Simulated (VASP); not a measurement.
AlP (zinc blende): the PBEsol mean ε∞ (DFPT) against the volume, with the cell scaled uniformly; PBEsol's own equilibrium is at 20.472 Å³/atom. VASP (PAW), 400 eV cut-off, 10×10×10 Γ-centred mesh, Gaussian smearing of 0.010 eV, potentials Al P.  Fit the value as a straight line in ln V.

```csv
V (Å³/atom),PBEsol mean ε∞ (DFPT)
18.63,8.33
19.244,8.33
19.858,8.34
20.472,8.38
```

**Question.** Fit the rows as the text says and predict the value at 18.015.

**Answer.** The slope against ln V is 0.51. The line misses the rows by up to 0.01 and gives 8.30 at 18.015. The run gave 8.36, +0.06 from the line, so the form doesn't hold that far.

Left out are failed runs and those whose mesh is unfit for this quantity.

The compound is AlP in the zinc blende structure.
